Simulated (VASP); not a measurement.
OSZICAR of a VASP run on Li:

File OSZICAR:
```
...
RMM:   4    -0.105155047138E+03   -0.10863E-05   -0.10797E-05    77   0.857E-03
    182 T=   347. E= -.10462211E+03 F= -.10515505E+03 E0= -.10515505E+03  EK= 0.23739E+01 SP= -.18E+01 SK= 0.79E-04
       N       E                     dE             d eps       ncg     rms          rms(c)
DAV:   1    -0.105182706244E+03   -0.27660E-01   -0.99006E-04   184   0.116E-01    0.193E-03
RMM:   2    -0.105182730591E+03   -0.24347E-04   -0.24568E-04   112   0.379E-02    0.129E-03
RMM:   3    -0.105182734907E+03   -0.43157E-05   -0.41147E-05   105   0.173E-02    0.101E-03
RMM:   4    -0.105182736022E+03   -0.11155E-05   -0.11102E-05    83   0.815E-03
    183 T=   349. E= -.10462215E+03 F= -.10518274E+03 E0= -.10518274E+03  EK= 0.23935E+01 SP= -.18E+01 SK= 0.12E-02
       N       E                     dE             d eps       ncg     rms          rms(c)
DAV:   1    -0.105205611970E+03   -0.22877E-01   -0.95041E-04   184   0.117E-01    0.203E-03
RMM:   2    -0.105205640090E+03   -0.28120E-04   -0.28402E-04   112   0.373E-02    0.120E-03
RMM:   3    -0.105205645137E+03   -0.50474E-05   -0.48252E-05   107   0.177E-02    0.960E-04
RMM:   4    -0.105205646463E+03   -0.13255E-05   -0.13274E-05    79   0.873E-03
    184 T=   350. E= -.10462214E+03 F= -.10520565E+03 E0= -.10520565E+03  EK= 0.23985E+01 SP= -.18E+01 SK= 0.38E-02
       N       E                     dE             d eps       ncg     rms          rms(c)
DAV:   1    -0.105223307098E+03   -0.17662E-01   -0.85642E-04   168   0.116E-01    0.194E-03
RMM:   2    -0.105223330537E+03   -0.23439E-04   -0.23667E-04   112   0.374E-02    0.125E-03
RMM:   3    -0.105223334483E+03   -0.39459E-05   -0.38171E-05   102   0.164E-02    0.989E-04
RMM:   4    -0.105223335456E+03   -0.97375E-06   -0.98162E-06    76   0.789E-03
    185 T=   349. E= -.10462207E+03 F= -.10522334E+03 E0= -.10522334E+03  EK= 0.23885E+01 SP= -.18E+01 SK= 0.78E-02
       N       E                     dE             d eps       ncg     rms          rms(c)
DAV:   1    -0.105235277251E+03   -0.11943E-01   -0.86020E-04   192   0.115E-01    0.183E-03
RMM:   2    -0.105235299998E+03   -0.22747E-04   -0.22915E-04   112   0.357E-02    0.112E-03
RMM:   3    -0.105235303821E+03   -0.38227E-05   -0.36498E-05   103   0.167E-02    0.878E-04
RMM:   4    -0.105235304795E+03   -0.97440E-06   -0.97646E-06    77   0.779E-03
    186 T=   345. E= -.10462193E+03 F= -.10523530E+03 E0= -.10523530E+03  EK= 0.23634E+01 SP= -.18E+01 SK= 0.13E-01
       N       E                     dE             d eps       ncg     rms          rms(c)
DAV:   1    -0.105241471467E+03   -0.61676E-02   -0.71918E-04   192   0.114E-01    0.172E-03
RMM:   2    -0.105241491997E+03   -0.20530E-04   -0.20694E-04   112   0.340E-02    0.117E-03
RMM:   3    -0.105241495648E+03   -0.36512E-05   -0.35508E-05   100   0.159E-02    0.974E-04
RMM:   4    -0.105241496492E+03   -0.84343E-06   -0.85546E-06    76   0.733E-03
    187 T=   339. E= -.10462188E+03 F= -.10524150E+03 E0= -.10524150E+03  EK= 0.23243E+01 SP= -.17E+01 SK= 0.19E-01
       N       E                     dE             d eps       ncg     rms          rms(c)
DAV:   1    -0.105241744716E+03   -0.24907E-03   -0.61544E-04   176   0.111E-01    0.205E-03
RMM:   2    -0.105241772936E+03   -0.28220E-04   -0.28577E-04   112   0.345E-02    0.111E-03
RMM:   3    -0.105241777921E+03   -0.49846E-05   -0.48456E-05   108   0.160E-02    0.997E-04
RMM:   4    -0.105241779015E+03   -0.10940E-05   -0.11194E-05    80   0.729E-03
    188 T=   332. E= -.10462183E+03 F= -.10524178E+03 E0= -.10524178E+03  EK= 0.22726E+01 SP= -.17E+01 SK= 0.24E-01
       N       E                     dE             d eps       ncg     rms          rms(c)
DAV:   1    -0.105236262627E+03    0.55153E-02   -0.98892E-04   144   0.108E-01    0.190E-03
RMM:   2    -0.105236284793E+03   -0.22166E-04   -0.22351E-04   112   0.362E-02    0.129E-03
RMM:   3    -0.105236289009E+03   -0.42165E-05   -0.40475E-05   106   0.164E-02    0.985E-04
RMM:   4    -0.105236290058E+03   -0.10493E-05   -0.10473E-05    81   0.799E-03
    189 T=   323. E= -.10462183E+03 F= -.10523629E+03 E0= -.10523629E+03  EK= 0.22105E+01 SP= -.16E+01 SK= 0.29E-01
       N       E                     dE             d eps       ncg     rms          rms(c)
DAV:   1    -0.105225333707E+03    0.10955E-01   -0.63514E-04   184   0.107E-01    0.173E-03
RMM:   2    -0.105225349530E+03   -0.15823E-04   -0.16047E-04   112   0.301E-02    0.992E-04
RMM:   3    -0.105225352692E+03   -0.31621E-05   -0.30919E-05   103   0.142E-02    0.806E-04
RMM:   4    -0.105225353429E+03   -0.73710E-06   -0.74069E-06    80   0.657E-03
    190 T=   312. E= -.10462181E+03 F= -.10522535E+03 E0= -.10522535E+03  EK= 0.21406E+01 SP= -.16E+01 SK= 0.32E-01
       N       E                     dE             d eps       ncg     rms          rms(c)
DAV:   1    -0.105209329898E+03    0.16023E-01   -0.69957E-04   176   0.104E-01    0.166E-03
RMM:   2    -0.105209345242E+03   -0.15344E-04   -0.15451E-04   112   0.285E-02    0.112E-03
RMM:   3    -0.105209348047E+03   -0.28052E-05   -0.27243E-05    92   0.133E-02    0.918E-04
RMM:   4    -0.105209348702E+03   -0.65485E-06   -0.66505E-06    76   0.622E-03
    191 T=   301. E= -.10462175E+03 F= -.10520935E+03 E0= -.10520935E+03  EK= 0.20655E+01 SP= -.15E+01 SK= 0.34E-01
       N       E                     dE             d eps       ncg     rms          rms(c)
DAV:   1    -0.105188582633E+03    0.20765E-01   -0.63056E-04   176   0.100E-01    0.208E-03
RMM:   2    -0.105188605968E+03   -0.23336E-04   -0.23674E-04   112   0.306E-02    0.100E-03
RMM:   3    -0.105188610111E+03   -0.41428E-05   -0.40530E-05   104   0.146E-02    0.750E-04
RMM:   4    -0.105188611216E+03   -0.11047E-05   -0.11133E-05    83   0.700E-03
    192 T=   290. E= -.10462167E+03 F= -.10518861E+03 E0= -.10518861E+03  EK= 0.19875E+01 SP= -.15E+01 SK= 0.33E-01
       N       E                     dE             d eps       ncg     rms          rms(c)
DAV:   1    -0.105163702428E+03    0.24908E-01   -0.80170E-04   160   0.977E-02    0.207E-03
RMM:   2    -0.105163729499E+03   -0.27071E-04   -0.27419E-04   112   0.323E-02    0.125E-03
RMM:   3    -0.105163734529E+03   -0.50296E-05   -0.48971E-05   105   0.153E-02    0.113E-03
RMM:   4    -0.105163735426E+03   -0.89670E-06   -0.92198E-06    80   0.713E-03
    193 T=   279. E= -.10462158E+03 F= -.10516374E+03 E0= -.10516374E+03  EK= 0.19091E+01 SP= -.14E+01 SK= 0.30E-01
       N       E                     dE             d eps       ncg     rms          rms(c)
DAV:   1    -0.105135512480E+03    0.28222E-01   -0.62153E-04   184   0.966E-02    0.174E-03
RMM:   2    -0.105135529405E+03   -0.16924E-04   -0.17157E-04   112   0.305E-02    0.109E-03
RMM:   3    -0.105135532418E+03   -0.30132E-05   -0.29035E-05    99   0.140E-02    0.889E-04
RMM:   4    -0.105135533165E+03   -0.74656E-06   -0.75788E-06    77   0.649E-03
    194 T=   268. E= -.10462153E+03 F= -.10513553E+03 E0= -.10513553E+03  EK= 0.18328E+01 SP= -.13E+01 SK= 0.25E-01
       N       E                     dE             d eps       ncg     rms          rms(c)
DAV:   1    -0.105104731032E+03    0.30801E-01   -0.51012E-04   176   0.935E-02    0.170E-03
RMM:   2    -0.105104746497E+03   -0.15466E-04   -0.15650E-04   112   0.293E-02    0.112E-03
RMM:   3    -0.105104749225E+03   -0.27280E-05   -0.26342E-05    95   0.134E-02    0.856E-04
RMM:   4    -0.105104749836E+03   -0.61046E-06   -0.62727E-06    71   0.619E-03
    195 T=   257. E= -.10462158E+03 F= -.10510475E+03 E0= -.10510475E+03  EK= 0.17605E+01 SP= -.13E+01 SK= 0.19E-01
       N       E                     dE             d eps       ncg     rms          rms(c)
DAV:   1    -0.105071900073E+03    0.32849E-01   -0.45984E-04   192   0.901E-02    0.171E-03
RMM:   2    -0.105071914641E+03   -0.14568E-04   -0.14765E-04   112   0.263E-02    0.839E-04
RMM:   3    -0.105071917277E+03   -0.26354E-05   -0.25534E-05    93   0.124E-02    0.637E-04
RMM:   4    -0.105071917937E+03   -0.66051E-06   -0.66413E-06    77   0.589E-03
    196 T=   247. E= -.10462153E+03 F= -.10507192E+03 E0= -.10507192E+03  EK= 0.16939E+01 SP= -.13E+01 SK= 0.13E-01
       N       E                     dE             d eps       ncg     rms          rms(c)
DAV:   1    -0.105037790264E+03    0.34127E-01   -0.78639E-04   176   0.882E-02    0.151E-03
RMM:   2    -0.105037808760E+03   -0.18496E-04   -0.18605E-04   112   0.316E-02    0.102E-03
RMM:   3    -0.105037812025E+03   -0.32649E-05   -0.30584E-05    91   0.142E-02    0.784E-04
RMM:   4    -0.105037812785E+03   -0.76005E-06   -0.75654E-06    71   0.677E-03
    197 T=   239. E= -.10462152E+03 F= -.10503781E+03 E0= -.10503781E+03  EK= 0.16345E+01 SP= -.12E+01 SK= 0.69E-02
       N       E                     dE             d eps       ncg     rms          rms(c)
DAV:   1    -0.105003204241E+03    0.34608E-01   -0.61458E-04   176   0.870E-02    0.161E-03
RMM:   2    -0.105003219995E+03   -0.15754E-04   -0.15984E-04   112   0.280E-02    0.101E-03
RMM:   3    -0.105003222651E+03   -0.26556E-05   -0.25378E-05    88   0.126E-02    0.796E-04
RMM:   4    -0.105003223360E+03   -0.70893E-06   -0.72188E-06    77   0.587E-03
    198 T=   231. E= -.10462158E+03 F= -.10500322E+03 E0= -.10500322E+03  EK= 0.15834E+01 SP= -.12E+01 SK= 0.24E-02
       N       E                     dE             d eps       ncg     rms          rms(c)
DAV:   1    -0.104968761645E+03    0.34461E-01   -0.48076E-04   184   0.861E-02    0.156E-03
RMM:   2    -0.104968780001E+03   -0.18356E-04   -0.18512E-04   112   0.246E-02    0.949E-04
RMM:   3    -0.104968783025E+03   -0.30242E-05   -0.29724E-05    89   0.121E-02    0.784E-04
RMM:   4    -0.104968783879E+03   -0.85347E-06   -0.86374E-06    76   0.580E-03
    199 T=   225. E= -.10462157E+03 F= -.10496878E+03 E0= -.10496878E+03  EK= 0.15419E+01 SP= -.12E+01 SK= 0.11E-03
       N       E                     dE             d eps       ncg     rms          rms(c)
DAV:   1    -0.104935286861E+03    0.33496E-01   -0.65420E-04   192   0.839E-02    0.153E-03
RMM:   2    -0.104935299987E+03   -0.13125E-04   -0.13239E-04   110   0.269E-02    0.115E-03
RMM:   3    -0.104935301883E+03   -0.18967E-05   -0.17936E-05    78   0.119E-02    0.892E-04
RMM:   4    -0.104935302284E+03   -0.40083E-06   -0.42458E-06    69   0.531E-03
    200 T=   221. E= -.10462156E+03 F= -.10493530E+03 E0= -.10493530E+03  EK= 0.15108E+01 SP= -.12E+01 SK= 0.95E-03
```

Problem. Which electronic solver shows in the log?

Solution. Each ionic step opens with one blocked Davidson iteration (DAV) and goes on with RMM-DIIS (RMM), as ALGO = Fast does. The INCAR had ALGO = Fast.

Problem. Can the final energy be trusted as converged?

Solution. Only as far as the electronic loop goes, which met its threshold. This is molecular dynamics with a thermostat at 300 K, so the last energy is one snapshot and not that of a relaxed structure. The 54-atom cell of a metal was also sampled at Γ alone, which is too coarse for a converged energy. The run had EDIFF = 1E-5, NELM = 100 (PBE GGA, plane waves, VASP's PBE PAW potentials (set 64)).

The cell is a supercell, built from Li (bcc). Its lattice is the typed one, not relaxed at this level.
